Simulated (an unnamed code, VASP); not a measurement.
## AlTe2 in VASP and in the unnamed code

```xyz
3
Lattice="4.6982 0.0000 0.0000 0.0000 4.6982 0.0000 0.0000 0.0000 3.9235" Properties=species:S:1:pos:R:3 pbc="T T T"
Al    2.3491    2.3491    1.9618
Te    0.0000    2.3491    0.0000
Te    2.3491    0.0000    0.0000
```

Alike in both runs: functional PBE; k mesh 10 × 10 × 12; occupations gaussian, width 0.1 eV; no spin polarisation.

The unnamed code relaxed the structure, and its values are those at the end. VASP's run is a single point on that final structure, the one shown.

|  | VASP | unnamed code |
| --- | --- | --- |
| version | VASP 6.6.1 | unnamed code |
| potentials or method | VASP PAW PBE potentials, release 64 (Al, Te) | scalar-relativistic, plane waves, PAW |
| plane-wave cutoff (eV) | 520 | 420 |
| valence electrons in the cell | 15 | 35 |

|  | VASP | unnamed code | unnamed code less VASP |
| --- | --- | --- | --- |
| gap on the k mesh at the Fermi level (eV) | none | none | - |
| pressure (GPa) | 0.0 | 0.0 | 0.00 |

A gap of «none» marks a metal or a gap that the smearing closes. The two sets of potentials don't hold the same shells in valence.

The runs have no spin-orbit coupling, so splittings on Te are missing.

How long it took:

- unnamed code: 55 s of wall time on 1 thread of an Intel Xeon Platinum 8375C (Ice Lake), started by `dft run input.yaml --threads 1 --pin off --max-ram 2048MiB --backend cpu --events-out ev --progress --plain --runs-dir out`.

Each run was timed once on a host shared with other jobs, which can slow it. The unnamed code's time covers its whole relaxation, of 4 steps. The unnamed code was a development build. These times show the scale of the cost.
